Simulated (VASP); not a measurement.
All values below come from PBEsol GGA, VASP's PBE PAW potentials (set 64) (plane waves; VASP).

Input for VASP

KPOINTS:
```
Automatic mesh
0
Gamma
8 8 8
0 0 0
```

**INCAR**
```
ALGO = Normal
EDIFF = 1E-6
EDIFFG = -0.02
ENCUT = 500
GGA = PS
IBRION = 2
ISIF = 3
ISMEAR = 0
LASPH = T
LCHARG = F
LMAXMIX = 4
LREAL = F
LWAVE = F
NELM = 100
NSW = 40
PREC = Accurate
PSTRESS = 450
SIGMA = 0.05
SYSTEM = InAs
```

POSCAR:
```
InAs
1
   -0.0000000000     2.7058690656     2.7058690656
    2.7058690656    -0.0000000000     2.7058690656
    2.7058690656     2.7058690656    -0.0000000000
In As
1 1
Direct
  0.0000000000   0.0000000000   0.0000000000
  0.2500000000   0.2500000000   0.2500000000
```

POTCAR, in this order: In_d As (PBE.64 set). Program: vasp_std.

Unless said otherwise, spin-orbit coupling is left out, though it shifts the bands of the heavy elements here.

What does the run give for the energy per atom (σ→0) and band gap (on the k-mesh)?

```yaml
energy per atom (σ→0): -3.391 eV/atom
band gap (on the k-mesh): 0.69 eV
```

OSZICAR:
```
...
DAV:   7    -0.678465807453E+01    0.82389E-01   -0.28075E-01  1013   0.784E+00    0.801E-01
DAV:   8    -0.678194335712E+01    0.27147E-02   -0.32021E-02   919   0.281E+00    0.598E-01
DAV:   9    -0.678182380649E+01    0.11955E-03   -0.16642E-03   874   0.327E-01    0.376E-01
DAV:  10    -0.678185141624E+01   -0.27610E-04   -0.42573E-04   981   0.583E-01    0.146E-01
DAV:  11    -0.678185584855E+01   -0.44323E-05   -0.14930E-04  1003   0.288E-01    0.525E-02
DAV:  12    -0.678185103888E+01    0.48097E-05   -0.22190E-05   960   0.723E-02    0.107E-02
DAV:  13    -0.678185090886E+01    0.13001E-06   -0.27290E-06   825   0.130E-02
   1 F= 0.43470496E+01 E0= 0.43470496E+01  d E =0.434705E+01
```

The compound is InAs in the zinc blende structure. It was relaxed first under an external pressure of 45 GPa. At this pressure the structure is hypothetical: real InAs leaves zinc blende for denser phases at far lower pressure. F and E0 in the last line of OSZICAR include the PV term, which the energy per atom leaves out.
